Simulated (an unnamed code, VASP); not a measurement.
# HfO2: VASP beside the unnamed code, part 2 of 2

Wanted: the spread between two codes on one cell, functional and k mesh. The cell is taken from a series of runs on this material, whose earlier steps may have relaxed, scaled, displaced or heated it; both programs get it as it stands.

VASP 6.6.1 and the unnamed code.

So far: Set-up; VASP: zone-centre phonons, PBE, pair 1.

## (3) the unnamed code: zone-centre phonons, PBE, pair 1

Level of this step: the unnamed code beside VASP: Kohn-Sham DFT, plane waves, PBE (unnamed code).

The unnamed code runs on its PAW soft_1 files.

The same cell, functional and mesh now go to the unnamed code, which takes its cutoff from its data sets.

input.yaml reads:

```yaml
crystal:
  lattice:
    - [3.1493265394, 0.0, 0.0]
    - [-1.5746632697, 2.7003928594, 0.0]
    - [0.0, 0.0, 28.7]
  atoms:
    - { symbol: Hf, position: [0.3331550984, 0.6663101969, 0.3484320557] }
    - { symbol: O, position: [0.6667557841, 0.3335115682, 0.3889542649] }
    - { symbol: O, position: [0.6667557841, 0.3335115682, 0.3079098466] }
  periodic: [true, true, false]
kpoints:
  mp_grid: { grid: [12, 12, 1] }
hamiltonian:
  xc: pbe
  pseudopotentials: { kind: paw, paw: { folder: soft_1 } }
scf:
  occupations: { method: fixed }
output:
  eigenvalues: true
phonons:
  method: dfpt
```

The run is started by

```bash
$ dft run input.yaml --threads 4 --pin off --max-ram 16384MiB --backend cpu --events-out ev --progress --plain --runs-dir out
```

Numbers of over 12 decimals in the logs are rounded to 6 here.

Output:

```text
Warning: crystal.symmetry: narrowed to the stabiliser of the run's FFT grids — unitary ops 4 → 2. A phonons.method: dfpt run fills in the rows of the dynamical matrix that it does not solve by its symmetry operations, which is exact only for operations that map its FFT grids onto themselves: filled in by any other, the frequencies could depend on the order in which like atoms are typed, or, by more than the grids' own error, on where the crystal sits among the grids' points. Excluded: 2 operations. The run can therefore solve more perturbations, solve them on more k-points, or both, and cost more. [rest of the remark cut]
Engine: dft, aarch64-unknown-linux-gnu
Pseudopotentials: kind: paw
Pseudopotential: Hf, paw, valence charge 26, recommended cutoff 420 eV (normal), soft_1/Hf.paw
Pseudopotential: O, paw, valence charge 6, recommended cutoff 420 eV (normal), soft_1/O.paw
Functional definition: PBE
  parameter kappa = 0.804
  parameter beta = 0.066725
  exchange = pbe_x(kappa = kappa, mu = beta*pi^2/3)
  correlation = pbe_c(beta = beta)
Crystal: 3 atoms, lattice volume = 244.077 Å³
Basis set: ecut = 420 eV, 4719 PW (Γ), exchange–correlation on 48×48×384 points (8 copies of the dense FFT grid, shifted against one another)
Bands: 23, of which v1, the nominal top of the filled ones, is band 19 counted from 1 (18 counted from 0)
Symmetry: 4 space group operations
k-points: 43 of 144 (irreducible under 2 space group operations, time reversal used)
Non-local potential: Hf, projectors of the file, l = 0: 3, l = 1: 2, l = 2: 2, l = 3: 3
Non-local potential: O, projectors of the file, l = 0: 2, l = 1: 2, l = 2: 1
PAW form: soft (Blöchl's): semilocal exchange-correlation on the pseudo side does not see the compensation charge
PAW one-centre angular grid: Hf, 590 points (default); XC on 64 Gauss nodes
PAW one-centre angular grid: O, 110 points (default); XC on 64 Gauss nodes
Initial density: superposition of atomic densities (neutral atoms: chi_scale 0, normalization atom)
Initial wavefunctions: pseudopotential atomic-orbital guess
Functional: x = pbe(κ = 0.804, μ = 0.219515), c = pbe(β = 0.066725)
SCF iter   1: F=—  HF=-16864.267139 eV  |F-HF|=—  |Δ(HF+E_count)|=         —  Δρ=7.50e-2  dr2=1.59e1  ethr=3.10e-3  ⟨swp⟩=7.2  Hψ=5366  notcnv=0  defer=71
preconditioner: auto → Resta (q_TF=auto, 2.001 Å⁻¹)  ε∞=1.7  [insulator: Δε(μ)=5.422 eV  Ē_g=17.682 eV  n_scr=18 (ndim 8)  ℏωp=14.3 eV  f_vac=0.806  ε∞_Penn≈1.7  vacuum switching on, ρ_ref=2.3e-2 e/Å³]
SCF iter   2: F=—  HF=-16861.555152 eV  |F-HF|=—  |Δ(HF+E_count)|=    2.71e0  Δρ=5.85e-2  dr2=6.45e0  ethr=3.10e-3  ⟨swp⟩=5.4  Hψ=3672  notcnv=0  defer=61
SCF iter   3: F=—  HF=-16860.261311 eV  |F-HF|=—  |Δ(HF+E_count)|=    1.29e0  Δρ=1.23e-2  dr2=3.27e-1  ethr=3.10e-3  ⟨swp⟩=4.4  Hψ=2933  notcnv=0  defer=75
SCF iter   4: F=—  HF=-16860.233560 eV  |F-HF|=—  |Δ(HF+E_count)|=   2.78e-2  Δρ=5.13e-3  dr2=8.89e-2  ethr=8.61e-4  ⟨swp⟩=3.7  Hψ=2662  notcnv=0  defer=86
SCF iter   5: F=—  HF=-16860.207399 eV  |F-HF|=—  |Δ(HF+E_count)|=   2.62e-2  Δρ=2.03e-3  dr2=1.75e-2  ethr=2.34e-4  ⟨swp⟩=3.2  Hψ=2288  notcnv=0  defer=86
SCF iter   6: F=—  HF=-16860.203520 eV  |F-HF|=—  |Δ(HF+E_count)|=   3.88e-3  Δρ=4.36e-4  dr2=5.78e-4  ethr=4.59e-5  ⟨swp⟩=3.1  Hψ=1919  notcnv=0  defer=86
SCF iter   7: F=—  HF=-16860.203445 eV  |F-HF|=—  |Δ(HF+E_count)|=   7.52e-5  Δρ=1.25e-4  dr2=2.63e-5  ethr=1.52e-6  ⟨swp⟩=3.4  Hψ=2430  notcnv=0  defer=86
SCF iter   8: F=—  HF=-16860.203456 eV  |F-HF|=—  |Δ(HF+E_count)|=   1.13e-5  Δρ=2.47e-5  dr2=8.10e-7  ethr=6.93e-8  ⟨swp⟩=3.6  Hψ=2508  notcnv=0  defer=86
SCF iter   9: F=—  HF=-16860.203458 eV  |F-HF|=—  |Δ(HF+E_count)|=   1.48e-6  Δρ=8.27e-6  dr2=3.22e-7  ethr=2.13e-9  ⟨swp⟩=3.3  Hψ=2348  notcnv=0  defer=85
SCF iter  10: F=—  HF=-16860.203458 eV  |F-HF|=—  |Δ(HF+E_count)|=   8.89e-8  Δρ=1.33e-6  dr2=3.51e-9  ethr=8.49e-10  ⟨swp⟩=3.0  Hψ=1670  notcnv=0  defer=85
SCF iter  11: F=—  HF=-16860.203458 eV  |F-HF|=—  |Δ(HF+E_count)|=   2.05e-9  Δρ=5.10e-7  dr2=5.18e-10  ethr=9.25e-12  ⟨swp⟩=3.7  Hψ=2595  notcnv=0  defer=85
SCF iter  12: F=-16860.203458 eV  HF=-16860.203458 eV  |F-HF|=2.91e-11  |Δ(HF+E_count)|=  6.18e-11  Δρ=1.78e-7  dr2=5.44e-11  ethr=1.00e-12  ⟨swp⟩=18.5  Hψ=9612  notcnv=0
SCF 1 converged in 12 iterations: F = -16860.203458 eV  dr2 = 5.44e-11
  greatest PAW one-centre occupation: 0.999 electrons in one spin orbital (limit 2), on the Hf atom at site 0 (counted from 0), in its partial waves of l = 0
DFPT response loops at Γ: preconditioner auto → none (the input reference at scf.mixing.eps_inf says where Resta's filter doesn't serve); β = 0.50; Broyden in place of MSR1
SCF converged after 12 iterations
Free energy (F): -16860.203458 eV
Harris-Foulkes:  -16860.203458 eV  (|F-HF|=2.91e-11)
Internal energy: -16860.203458 eV  (E = F + TS)
E sigma→0 (E₀):  -16860.203458 eV
Fermi energy:    -8.103051 eV
--- Per-component energies (eV) ---
  E_band       = -859.372378
  E_kinetic    = 740.740594
  E_local      = -103224.846787  (includes V_loc(G=0)·N_el)
  E_nonlocal   = 167.052824
  E_hartree    = 51020.893516
  E_xc         = -408.909794
  E_vxc        = -436.385785  (∫ρ·V_xc dr)
  E_paw        = -8023.731789  (= ΣΔE_a)
  E_vpaw       = -147.722801  (= ΣTr[D̂ρ^β])
  E_aug_tail   = 0.001618  (compensation charges beyond the density's cutoff)
  E_ewald      = 42868.596360
  E_smearing   = -0.000000  (= −TS)
  E_closure    = 0.000000  (closes the sum)
  Σ components = -16860.203458   (vs F -16860.203458, Δ=0.00e0)
--- Band table (eV; the first three rows and the last of 43) ---
  k-point 0: bands = [... 15 lower, -11.1849, -9.8638, -9.8408, -8.2973, -4.5759, -2.8961, -2.1334, -1.9953]
  k-point 1: bands = [... 15 lower, -11.1592, -9.9548, -9.9414, -8.2418, -4.4319, -3.0371, -2.0954, -1.7323]
  k-point 2: bands = [... 15 lower, -10.8801, -10.1899, -10.1824, -8.1552, -4.7349, -2.4174, -2.0585, -1.9653]
  k-point 42: bands = [... 15 lower, -11.1161, -10.1739, -9.8454, -8.2169, -6.0966, -2.4978, -1.1755, -0.2861]
--- Phonons (Γ-DFPT): 9 representative perturbations + reference, on 43 of 144 k-points (Σ response iterations 45) ---
  ASR residual: 1.781e-4 → 0.000e0 eV/Å²; symmetrization residual: 3.835e-6 eV/Å²
  The last average, over the group as it would stand without the narrowing to the FFT grids, took up to 1.981e-6 eV/Å² of the zone centre's force constants
  ASR residual per site (eV/Å²): 1.78e-4 1.15e-4 1.15e-4
  Γ frequencies (cm⁻¹): -198.06 -196.75 0.00 0.00 0.00 354.32 356.40 532.43 681.62
  non-analytic LO–TO correction: not included (Born effective charges unavailable; polar crystals: no LO–TO splitting at Γ)
```

Wall time 70 s (4 threads of Arm Neoverse V2, shared host); peak memory 1.1 GiB.

Reading the cycles: dr2 is the Hartree energy of the density residual (eV), the measure of convergence; HF is the Harris–Foulkes estimate of the energy, which meets the free energy F at convergence.

## (4) Differences

Known differences besides the potentials themselves: fixed occupations in the unnamed code, narrow Gaussian smearing in VASP; the unnamed code cuts the interaction across the vacuum, VASP repeats the sheet without a dipole correction; the data sets hold 38 valence electrons in the unnamed code (on its PAW soft_1 files) and 22 in VASP; the cutoff is 420 eV in the unnamed code and 600 eV in VASP. Total energies have different zeros and are not compared.

The two programs side by side:

```csv
quantity,unnamed code,VASP,difference
"optical mode 1 (imaginary, printed as negative) (cm⁻¹)",-198.1,-204.3,+6.3
"optical mode 2 (imaginary, printed as negative) (cm⁻¹)",-196.8,-203.3,+6.6
optical mode 3 (cm⁻¹),354.3,348.7,+1.61 %
optical mode 4 (cm⁻¹),356.4,351.0,+1.54 %
optical mode 5 (cm⁻¹),532.4,524.4,+1.53 %
optical mode 6 (cm⁻¹),681.6,679.9,+0.26 %
```

Modes are paired by rising frequency, not by their patterns, so a pair may set unlike modes beside each other; they are those without the splitting of longitudinal modes. Where the cell holds vacuum, a pressure given here is an average over it and none of the material.

## (5) the unnamed code: zone-centre phonons, PBE, pair 2

Second derivatives magnify differences that forces hide, and they need a tight electronic threshold.

The cell is taken from a series of runs on this material, whose earlier steps may have relaxed, scaled, displaced or heated it; both programs get it as it stands.

input.yaml, the sections that differ from step 3:

```yaml
crystal:
  lattice:
    - [3.1181450886, 0.0, 0.0]
    - [-1.5590725443, 2.727396788, 0.0]
    - [0.0, 0.0, 28.7]
  atoms:
    - { symbol: Hf, position: [0.3334790236, 0.6669580471, 0.3484320557] }
    - { symbol: O, position: [0.6665938215, 0.3331876431, 0.3889541712] }
    - { symbol: O, position: [0.6665938215, 0.3331876431, 0.3079099403] }
  periodic: [true, true, false]
# kpoints, hamiltonian, scf, output, phonons: as in step 3
```

Output:

```text
[...]
Crystal: 3 atoms, lattice volume = 244.077 Å³
Basis set: ecut = 420 eV, 4731 PW (Γ), exchange–correlation on 48×48×384 points (8 copies of the dense FFT grid, shifted against one another)
Bands: 23, of which v1, the nominal top of the filled ones, is band 19 counted from 1 (18 counted from 0)
Symmetry: 4 space group operations
[...]
k-point 2: bands = [... 15 lower, -10.8165, -10.1972, -10.1482, -8.1588, -4.7505, -2.4607, -2.0589, -1.8472]
  k-point 42: bands = [... 15 lower, -11.1213, -10.1551, -9.8897, -8.2036, -6.0988, -2.4317, -1.2345, -0.2559]
[...]
ASR residual: 4.004e-5 → 0.000e0 eV/Å²; symmetrization residual: 4.203e-6 eV/Å²
[...]
ASR residual per site (eV/Å²): 4.00e-5 3.70e-5 3.29e-5
  Γ frequencies (cm⁻¹): -198.24 -196.55 0.00 0.00 0.00 354.33 356.41 532.44 681.63
[...]
[key lines of the parts left out:]
SCF converged after 12 iterations
Free energy (F): -16860.203439 eV
Fermi energy:    -8.100786 eV
```

Run time: 66 s. Hardware: 4 threads of Arm Neoverse V2, shared host; peak memory 1.1 GiB.

## (6) VASP: zone-centre phonons, PBE, pair 2

The same cell, functional and mesh now go to VASP, with its own data sets.

INCAR reads:

```
SYSTEM = HfO2
PREC = Accurate
ENCUT = 600
EDIFF = 1E-08
NELM = 120
ISMEAR = 0
SIGMA = 0.01
LREAL = .FALSE.
ALGO = Normal
GGA = PE
NBANDS = 17
LASPH = .TRUE.
LORBIT = 11
LWAVE = .FALSE.
LCHARG = .FALSE.
ISIF = 2
IBRION = 8
GGA_COMPAT = .FALSE.
EFERMI = MIDGAP
NELMDL = -8
KPAR = 2
```

POSCAR reads:

```
HfO2
1.0
    3.1181450886      0.0000000000      0.0000000000
   -1.5590725443      2.7273967880      0.0000000000
    0.0000000000      0.0000000000     28.7000000000
Hf O
1 2
Direct
    0.3334790236      0.6669580471      0.3484320557
    0.6665938216      0.3331876431      0.3889541712
    0.6665938216      0.3331876431      0.3079099403
```

KPOINTS reads:

```
Automatic mesh
0
Gamma
12 12 1
0 0 0
```

The projector-augmented-wave data sets are Hf_pv and O (PBE family, release 64).

The run is started by

```bash
$ mpirun -np 2 vasp_std
```

Output:

```text
[... set-up lines as in an earlier step ...]
 entering main loop
       N       E                     dE             d eps       ncg     rms          rms(c)
DAV:   1     0.150598739570E+03    0.15060E+03   -0.10777E+04  1806   0.107E+03
DAV:   2    -0.116185383884E+02   -0.16222E+03   -0.15575E+03  1961   0.223E+02
DAV:   3    -0.333621587268E+02   -0.21744E+02   -0.21663E+02  1797   0.852E+01
DAV:   4    -0.337621334534E+02   -0.39997E+00   -0.39856E+00  2233   0.126E+01
[...]
DAV:  28    -0.281366871594E+02   -0.11725E-07    0.37727E-10  1017   0.283E-05    0.158E-05
DAV:  29    -0.281366871751E+02   -0.15700E-07    0.33420E-10  1198   0.407E-05    0.153E-06
DAV:  30    -0.281366871770E+02   -0.19240E-08    0.41380E-10  1035   0.145E-05
   1 F= -.28136687E+02 E0= -.28136687E+02  d E =0.000000E+00
 Linear response reoptimize wavefunctions to high precision
DAV:   1    -0.281366871760E+02    0.95770E-09    0.41106E-10  1281   0.792E-06
DAV:   2    -0.281366871761E+02   -0.16371E-10    0.41524E-10   836   0.181E-06
 Linear response DOF=           6
 Linear response progress:
[...]
RMM:  12    -0.360860942845E+00    0.38226E-06   -0.93474E-09  2638   0.598E-05    0.268E-05
RMM:  13    -0.360860995505E+00   -0.52660E-07   -0.79607E-09  2674   0.326E-05    0.190E-05
RMM:  14    -0.360861000802E+00   -0.52970E-08    0.18519E-08  2762   0.255E-05    0.102E-05
 first order change of Fermi-energy  -0.23547E+00
 force on displaced ion       2 direction 2 :   0.000  -1.808   0.159
 Linear response progress:
  Degree of freedom:   6/  6
       N       E                     dE             d eps       ncg     rms          rms(c)
RMM:   1    -0.407423565980E+00   -0.40742E+00    0.27127E-01  3188   0.372E+00
RMM:   2    -0.399786210821E+00    0.76374E-02   -0.81738E-03  2163   0.603E-01    0.617E-01
RMM:   3    -0.400324141058E+00   -0.53793E-03   -0.14165E-03  2315   0.219E-01    0.446E-01
RMM:   4    -0.401960706351E+00   -0.16366E-02   -0.22036E-03  2450   0.260E-01    0.114E-01
[...]
RMM:  20    -0.401153935120E+00    0.15401E-07   -0.24378E-08  2571   0.283E-05    0.234E-06
RMM:  21    -0.401153924607E+00    0.10513E-07    0.39485E-08  2494   0.295E-05    0.825E-07
RMM:  22    -0.401153916962E+00    0.76457E-08    0.55213E-08  2492   0.240E-05    0.577E-07
 first order change of Fermi-energy  -0.24661E+01
 force on displaced ion       2 direction 3 :   0.000   0.180 -20.458
 Linear response finished
```

Parts of OUTCAR (step 6):

```text
  Total       -0.9573872     -1.4287017     -0.4415598      0.0000000      0.0000000      0.0000000
  in kB       -6.2845132     -9.3783323     -2.8985016      0.0000000      0.0000000      0.0000000
  external PRESSURE =      -6.1871157 kB  Pullay stress =       0.0000000 kB

 POSITION                                       TOTAL-FORCE (eV/Angst)
 -----------------------------------------------------------------------------------
      0.00000      1.81906     10.00000        -0.000000     -0.003519      0.000000
      1.55907      0.90873     11.16298         0.000000      0.001760     -0.154119
      1.55907      0.90873      8.83702         0.000000      0.001760      0.154119
 -----------------------------------------------------------------------------------
    total drift:                                0.000000      0.000020     -0.000127

[... 1 part as in an earlier step ...]

[... 1 further part left out ...]
```

## (7) Side by side

What differs besides the data sets and the points named for the pairs above, as far as they apply: the data sets hold 38 valence electrons in the unnamed code (on its PAW soft_1 files) and 22 in VASP. Total energies have different zeros and are not compared.

Both answers:

```csv
quantity,unnamed code,VASP,difference
"optical mode 1 (imaginary, printed as negative) (cm⁻¹)",-198.2,-204.5,+6.3
"optical mode 2 (imaginary, printed as negative) (cm⁻¹)",-196.6,-202.8,+6.3
optical mode 3 (cm⁻¹),354.3,348.9,+1.57 %
optical mode 4 (cm⁻¹),356.4,350.9,+1.57 %
optical mode 5 (cm⁻¹),532.4,524.4,+1.53 %
optical mode 6 (cm⁻¹),681.6,679.9,+0.26 %
```

Modes are paired by rising frequency, not by their patterns, so a pair may set unlike modes beside each other; they are those without the splitting of longitudinal modes. Where the cell holds vacuum, a pressure given here is an average over it and none of the material.

## (8) Summary of results

| Property | Result |
| --- | --- |
| r.m.s. difference of the optical zone-centre modes, each program's sorted by frequency (zone-centre phonons, PBE, pair 1) | 5.9 cm⁻¹ |
| difference in optical mode 3 (zone-centre phonons, PBE, pair 1) | +1.6 % |
| r.m.s. difference of the optical zone-centre modes, each program's sorted by frequency (zone-centre phonons, PBE, pair 2) | 5.9 cm⁻¹ |
| difference in optical mode 4 (zone-centre phonons, PBE, pair 2) | +1.6 % |

The r.m.s. difference of the optical zone-centre modes, each program's sorted by frequency is 5.9 cm⁻¹ (zone-centre phonons, PBE, pair 1). The data sets hold unlike numbers of valence electrons (38 in the unnamed code and 22 in VASP), so part of the differences may come from the potentials. Among the rows given in per cent, the largest difference of the zone-centre phonons, PBE, pair 1 pair is in optical mode 3, +1.6 %. Among the rows given in per cent, the largest difference of the zone-centre phonons, PBE, pair 2 pair is in optical mode 4, +1.6 %. How closely two codes agree says nothing of how well the functional describes the real material.

[Lines on the potential files, build, host, timing and source positions are cut from VASP's logs without a mark.]

[Logs are printed without paths, hosts, clocks, repeated set-up lines and the standing remarks that a program may print on its own settings, such as how far it seeks lower states.]

[Hosts, paths, dates, database ids (printed as entryN), source tags and the programs' standing remarks are cut or masked in the printed files.]

[VASP runs that did not converge can be left out without a line of their own.]
